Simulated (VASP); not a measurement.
A convergence study with VASP on Li₂O (space group no. 225 when undisturbed): a few settings are varied, all else stays as given below, so the limit is that of these other settings. One atom is moved off its site, so that forces are finite.

```yaml
crystal:
  lattice:
    - [0.00000, 2.29845, 2.29845]
    - [2.29845, 0.00000, 2.29845]
    - [2.29845, 2.29845, 0.00000]
  atoms:
    - { symbol: Li, position: [0.25000, 0.25000, 0.25000] }
    - { symbol: Li, position: [0.75000, 0.75000, 0.75000] }
    - { symbol: O, position: [0.01088, 0.01088, 0.98912] }
```

Computed with LDA (Ceperley-Alder, Perdew-Zunger), VASP's LDA PAW potentials (set 64) (plane waves; VASP). The last row used: 400 eV cut-off, 9×9×9 Γ-centred mesh, Fermi-Dirac smearing of 0.020 eV, potentials Li_sv O.

| setting | pressure (GPa) | irreducible k-points |
|---|---|---|
| NBANDS = 6 | -14.04 | 75 |
| NBANDS = 7 | -14.07 | 75 |
| NBANDS = 8 | -14.07 | 75 |
| NBANDS = 9 | -14.12 | 75 |
| NBANDS = 10 | -14.09 | 75 |
| NBANDS = 12 | -14.06 | 75 |
| NBANDS = 16 | -13.99 | 75 |
| NBANDS = 22 | -13.99 | 75 |
| NBANDS = 38 | -14.03 | 75 |

VASP warned of too few bands at NBANDS = 6, but these already hold all valence electrons of this insulator. The pressure scatters without a trend as empty bands are added: this is numerical noise, not convergence towards a limit.

Left out are rungs that failed or repeat a setting and relaxations that didn't move; long series are thinned to 24 rows.

The structure is a typed Li2O crystal (space group no. 225). The cell was not relaxed at this level, it is distorted from the ideal structure. The 400 eV cut-off is low for Li_sv, so the pressure contains a sizeable negative Pulay stress at every number of bands and isn't the true pressure of this cell in LDA.
